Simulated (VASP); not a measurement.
These are PBEsol GGA, VASP's PBE PAW potentials (set 64) (plane waves; VASP) values and carry that method's errors. For the alloy's cell: Numerical set-up: 400 eV cut-off, 5×5×10 Γ-centred mesh, tetrahedra with Blöchl corrections, potentials Hg Se Cd.

```json
[
 {"end member": "CdSe (zinc blende)", "E (eV/atom)": "-3.0875", "V (Å³/atom)": "28.09", "gap (eV)": "0.48"},
 {"end member": "HgSe (zinc blende)", "E (eV/atom)": "-2.4052", "V (Å³/atom)": "28.98", "gap (eV)": "0.00"}
]
```

An ordered cell with a fraction 0.25 of the second end member relaxes to

```
CELL_PARAMETERS angstrom
      0.00115     6.09890     6.09257
      6.09890     0.00115     6.09257
      3.05003     3.05003     0.00000
ATOMIC_POSITIONS crystal
  Hg 0.99986 0.99986 0.00028
  Se 0.12646 0.12646 0.24709
  Se 0.12572 0.62262 0.25165
  Se 0.62262 0.12572 0.25165
  Se 0.62499 0.62499 0.25002
  Cd 0.99942 0.50062 0.99997
  Cd 0.50062 0.99942 0.99997
  Cd 0.50031 0.50031 0.99938
```

Unless said otherwise, spin-orbit coupling is left out, though it shifts the bands of the heavy elements here.

Estimate the mixing energy, the deviation from a linear volume and the gap.

Its energy is -2.9146 eV/atom, so the mixing energy is 2 meV/atom. The volume of 28.33 Å³/atom lies +0.1 % from the linear mean. The cell is gapped, 0.02 eV.
